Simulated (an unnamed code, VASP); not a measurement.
# Cross-check of Te2Pt between VASP and the unnamed code, part 2 of 2

One calculation is typed for both programs; each brings its own data sets. How far apart do they land? The cell is taken from a series of runs on this material, whose earlier steps may have relaxed, scaled, displaced or heated it; both programs get it as it stands.

VASP 6.6.1 and the unnamed code.

So far: The starting structure; VASP: zone-centre phonons, PBE.

## (3) the unnamed code: zone-centre phonons, PBE

Level of this step: the unnamed code beside VASP: Kohn-Sham DFT, plane waves, PBE (unnamed code).

The unnamed code runs on its PAW soft_1 files.

The same cell, functional, mesh and smearing now go to the unnamed code, which takes its cutoff from its data sets.

input.yaml reads:

```yaml
crystal:
  lattice:
    - [3.8255058244, 0.0, 0.0]
    - [-1.9127529122, 3.3129852263, 0.0]
    - [0.0, 0.0, 31.0]
  atoms:
    - { symbol: Pt, position: [0.3333333333, 0.6666666667, 0.3225806452] }
    - { symbol: Te, position: [0.6666666667, 0.3333333333, 0.3737571729] }
    - { symbol: Te, position: [0.6666666667, 0.3333333333, 0.2714041175] }
  periodic: [true, true, false]
kpoints:
  mp_grid: { grid: [12, 12, 1] }
hamiltonian:
  xc: pbe
  pseudopotentials: { kind: paw, paw: { folder: soft_1 } }
scf:
  occupations: { method: methfessel_paxton, width: 0.2 }
output:
  eigenvalues: true
phonons:
  method: dfpt
```

Run with:

```console
> dft run input.yaml --threads 4 --pin off --max-ram 16384MiB --backend cpu --events-out ev --progress --plain --runs-dir out
```

Numbers of over 12 decimals in the logs are rounded to 6 here.

The program printed:

```text
Warning: crystal.symmetry: narrowed to the stabiliser of the run's FFT grids — unitary ops 12 → 6. A phonons.method: dfpt run fills in the rows of the dynamical matrix that it does not solve by its symmetry operations, which is exact only for operations that map its FFT grids onto themselves: filled in by any other, the frequencies could depend on the order in which like atoms are typed, or, by more than the grids' own error, on where the crystal sits among the grids' points. Excluded: 6 operations. The run can therefore solve more perturbations, solve them on more k-points, or both, and cost more. [rest of the remark cut]
Engine: dft, aarch64-unknown-linux-gnu
Pseudopotentials: kind: paw
Pseudopotential: Pt, paw, valence charge 18, recommended cutoff 420 eV (normal), soft_1/Pt.paw
Pseudopotential: Te, paw, valence charge 16, recommended cutoff 420 eV (normal), soft_1/Te.paw
Functional definition: PBE
  parameter kappa = 0.804
  parameter beta = 0.066725
  exchange = pbe_x(kappa = kappa, mu = beta*pi^2/3)
  correlation = pbe_c(beta = beta)
Crystal: 3 atoms, lattice volume = 392.889 Å³
Basis set: ecut = 420 eV, 7675 PW (Γ), exchange–correlation on 54×54×432 points (8 copies of the dense FFT grid, shifted against one another)
Bands: 30, of which v1, the nominal top of the filled ones, is band 25 counted from 1 (24 counted from 0)
Symmetry: 12 space group operations
k-points: 43 of 144 (irreducible under 2 space group operations, time reversal used)
Non-local potential: Pt, projectors of the file, l = 0: 3, l = 1: 2, l = 2: 2, l = 3: 1
Non-local potential: Te, projectors of the file, l = 0: 2, l = 1: 2, l = 2: 2, l = 3: 1
PAW form: soft (Blöchl's): semilocal exchange-correlation on the pseudo side does not see the compensation charge
PAW one-centre angular grid: Pt, 590 points (default); XC on 64 Gauss nodes
PAW one-centre angular grid: Te, 590 points (default); XC on 64 Gauss nodes
Initial density: superposition of atomic densities (neutral atoms: chi_scale 0, normalization atom)
Initial wavefunctions: pseudopotential atomic-orbital guess
Functional: x = pbe(κ = 0.804, μ = 0.219515), c = pbe(β = 0.066725)
iter 1 solved again at ethr=2.64e-3 eV; its pass at ethr=3.10e-3 eV (dr2=1.32e0 eV) is discarded
SCF iter   1: F=—  HF=-26485.289308 eV  |F-HF|=—  |Δ(HF+E_count)|=         —  Δρ=2.01e-2  dr2=1.33e0  ethr=2.64e-3  ⟨swp⟩=1.5  Hψ=10537  notcnv=0
preconditioner: auto → LDOS  [metal: Δε(μ)=0.022 eV  Ē_g=8.087 eV  σ=0.200 eV  W_gap=0.09  n_scr=36 (ndim 8)  ℏωp=8.8 eV  f_vac=0.762  D(μ)=2.61/eV (n_scr^D=10)  β→1.0]
SCF iter   2: F=—  HF=-26485.066428 eV  |F-HF|=—  |Δ(HF+E_count)|=   2.23e-1  S|Δr|=    0.00e0  Δρ=7.03e-3  dr2=2.81e-1  ethr=2.64e-3  ⟨swp⟩=4.0  Hψ=3253  notcnv=0  defer=1
SCF iter   3: F=—  HF=-26484.997724 eV  |F-HF|=—  |Δ(HF+E_count)|=   6.87e-2  S|Δr|=    0.00e0  Δρ=3.35e-3  dr2=5.51e-2  ethr=5.61e-4  ⟨swp⟩=3.0  Hψ=3402  notcnv=0  defer=2
SCF iter   4: F=—  HF=-26484.986164 eV  |F-HF|=—  |Δ(HF+E_count)|=   1.16e-2  S|Δr|=    0.00e0  Δρ=1.16e-3  dr2=7.87e-3  ethr=1.10e-4  ⟨swp⟩=3.5  Hψ=2781  notcnv=0  defer=2
SCF iter   5: F=—  HF=-26484.985487 eV  |F-HF|=—  |Δ(HF+E_count)|=   6.77e-4  S|Δr|=    0.00e0  Δρ=2.85e-4  dr2=5.69e-4  ethr=1.57e-5  ⟨swp⟩=2.9  Hψ=2481  notcnv=0  defer=2
SCF iter   6: F=—  HF=-26484.985648 eV  |F-HF|=—  |Δ(HF+E_count)|=   1.61e-4  S|Δr|=    0.00e0  Δρ=8.19e-5  dr2=4.51e-5  ethr=1.14e-6  ⟨swp⟩=2.3  Hψ=1966  notcnv=0  defer=2
SCF iter   7: F=—  HF=-26484.985642 eV  |F-HF|=—  |Δ(HF+E_count)|=   6.44e-6  S|Δr|=    0.00e0  Δρ=1.66e-5  dr2=1.37e-6  ethr=9.01e-8  ⟨swp⟩=3.5  Hψ=2620  notcnv=0  defer=2
SCF iter   8: F=—  HF=-26484.985756 eV  |F-HF|=—  |Δ(HF+E_count)|=   1.15e-4  S|Δr|=    0.00e0  Δρ=3.95e-6  dr2=9.22e-8  ethr=2.75e-9  ⟨swp⟩=3.0  Hψ=2435  notcnv=0  defer=2
SCF iter   9: F=—  HF=-26484.985757 eV  |F-HF|=—  |Δ(HF+E_count)|=   1.17e-7  S|Δr|=    0.00e0  Δρ=9.96e-7  dr2=4.93e-9  ethr=1.84e-10  ⟨swp⟩=3.5  Hψ=2918  notcnv=0  defer=2
SCF iter  10: F=—  HF=-26484.985757 eV  |F-HF|=—  |Δ(HF+E_count)|=   3.89e-9  S|Δr|=    0.00e0  Δρ=2.93e-7  dr2=7.28e-10  ethr=9.85e-12  ⟨swp⟩=2.8  Hψ=2556  notcnv=0  defer=2
SCF iter  11: F=—  HF=-26484.985757 eV  |F-HF|=—  |Δ(HF+E_count)|=   1.97e-9  S|Δr|=    0.00e0  Δρ=1.00e-7  dr2=1.63e-10  ethr=1.46e-12  ⟨swp⟩=3.0  Hψ=2717  notcnv=0  defer=2
SCF iter  12: F=—  HF=-26484.985757 eV  |F-HF|=—  |Δ(HF+E_count)|=  4.00e-10  S|Δr|=    0.00e0  Δρ=6.86e-8  dr2=2.36e-11  ethr=1.00e-12  ⟨swp⟩=2.9  Hψ=2376  notcnv=0  defer=2
SCF iter  13: F=-26484.985757 eV  HF=-26484.985757 eV  |F-HF|=1.46e-11  |Δ(HF+E_count)|=  9.09e-11  S|Δr|=    0.00e0  Δρ=1.64e-8  dr2=2.75e-12  ethr=1.00e-12  ⟨swp⟩=15.7  Hψ=9706  notcnv=0
SCF 1 converged in 13 iterations: F = -26484.985757 eV  dr2 = 2.75e-12
  greatest PAW one-centre occupation: 1.000 electrons in one spin orbital (limit 2), on the Pt atom at site 0 (counted from 0), in its partial waves of l = 0
DFPT response loops at Γ: preconditioner auto → none (partly filled bands, converged f_vac=0.764); β = 0.50; Broyden in place of MSR1
SCF converged after 13 iterations
Stability not checked: this state was not tested for a lower state beside it, because cold or Methfessel-Paxton smearing, or corrected tetrahedra, fill the levels in a way that the test cannot read (fill_not_monotonic; see scf.lower_state_search)
Free energy (F): -26484.985757 eV
Harris-Foulkes:  -26484.985757 eV  (|F-HF|=1.46e-11)
Internal energy: -26484.980531 eV  (E = F + TS)
E sigma→0 (E₀):  -26484.984450 eV
Entropy (-TS):   -0.005226 eV (-1.742 meV/atom)
Fermi energy:    -4.128115 eV
--- Per-component energies (eV) ---
  E_band       = -1586.834463
  E_kinetic    = 941.613537
  E_local      = -115497.354772  (includes V_loc(G=0)·N_el)
  E_nonlocal   = 334.040825
  E_hartree    = 57108.123753
  E_xc         = -476.998449
  E_vxc        = -474.745731  (∫ρ·V_xc dr)
  E_paw        = -18824.807096  (= ΣΔE_a)
  E_vpaw       = -1106.637431  (= ΣTr[D̂ρ^β])
  E_aug_tail   = 0.001259  (compensation charges beyond the density's cutoff)
  E_ewald      = 49930.400413
  E_smearing   = -0.005226  (= −TS)
  E_closure    = -0.000000  (closes the sum)
  Σ components = -26484.985757   (vs F -26484.985757, Δ=0.00e0)
--- Band table (eV; the first three rows and the last of 43) ---
  k-point 0: bands = [... 21 lower, -6.9143, -5.6293, -3.0719, -3.0719, -3.0649, -3.0649, -1.3135 (-1.3135°), -0.3739, ... 1 higher]
  k-point 1: bands = [... 21 lower, -6.9657, -5.5284, -3.5887, -3.4485, -3.2734, -3.0366, -0.9363 (-0.9365°), -0.2709, ... 1 higher]
  k-point 2: bands = [... 21 lower, -7.1314, -5.3954, -4.4351, -4.0866, -3.7688, -2.9664, -0.5032 (-0.5036°), 0.0109, ... 1 higher]
  k-point 42: bands = [... 21 lower, -7.4736, -6.7732, -6.7470, -5.3447, -4.0443, -2.8671, -0.9397, 0.6305, ... 1 higher]
  ° read free of the cell's end (the report's vacuum.weakly_bound_levels)
--- Phonons (Γ-DFPT): 6 representative perturbations + reference, on 43 of 144 k-points (Σ response iterations 31) ---
  ASR residual: 1.442e-4 → 0.000e0 eV/Å²; symmetrization residual: 7.202e-5 eV/Å²
  The last average, over the group as it would stand without the narrowing to the FFT grids, took up to 9.890e-6 eV/Å² of the zone centre's force constants
  ASR residual per site (eV/Å²): 1.44e-4 7.86e-5 6.62e-5
  Γ frequencies (cm⁻¹): 0.00 0.00 0.00 90.30 90.30 111.50 123.20 123.20 149.11
  non-analytic LO–TO correction: not included (Born effective charges unavailable; polar crystals: no LO–TO splitting at Γ)
```

Elapsed: 2.6 min, on 4 threads of Arm Neoverse V1, shared host; peak memory 1.9 GiB.

Reading the cycles: dr2 is the Hartree energy of the density residual (eV), the measure of convergence; HF is the Harris–Foulkes estimate of the energy, which meets the free energy F at convergence.

## (4) Comparison

Known differences besides the potentials themselves: the unnamed code cuts the interaction across the vacuum, VASP repeats the sheet without a dipole correction; the data sets hold 50 valence electrons in the unnamed code (on its PAW soft_1 files) and 22 in VASP; the cutoff is 420 eV in the unnamed code and 500 eV in VASP. Total energies have different zeros and are not compared.

Both answers:

```tsv
quantity	unnamed code	VASP	difference
optical mode 1 to 2 (cm⁻¹)	90.3	90.2	+0.11 %
optical mode 3 (cm⁻¹)	111.5	110.9	+0.51 %
optical mode 4 to 5 (cm⁻¹)	123.2	123.2	-0.01 %
optical mode 6 (cm⁻¹)	149.1	149.1	+0.03 %
```

Modes are paired by rising frequency, not by their patterns, so a pair may set unlike modes beside each other; they are those without the splitting of longitudinal modes. Where the cell holds vacuum, a pressure given here is an average over it and none of the material.

## (5) Summary of results

```json
{"r.m.s. difference of the optical zone-centre modes, each program's sorted by frequency (zone-centre phonons, PBE)": "0.24 cm⁻¹", "difference in optical mode 3 (zone-centre phonons, PBE)": "+0.5 %"}
```

What this shows: The r.m.s. difference of the optical zone-centre modes, each program's sorted by frequency is 0.24 cm⁻¹ (zone-centre phonons, PBE). The data sets hold unlike numbers of valence electrons (50 in the unnamed code and 22 in VASP), so part of the differences may come from the potentials. Among the rows given in per cent, the largest difference of the zone-centre phonons, PBE pair is in optical mode 3, +0.5 %. How closely two codes agree says nothing of how well the functional describes the real material.

[Lines on the potential files, build, host, timing and source positions are cut from VASP's logs without a mark.]

[Logs are printed without paths, hosts, clocks, repeated set-up lines and the standing remarks that a program may print on its own settings, such as how far it seeks lower states.]

[Hosts, paths, dates, database ids (printed as entryN), source tags and the programs' standing remarks are cut or masked in the printed files.]

[VASP runs that did not converge can be left out without a line of their own.]
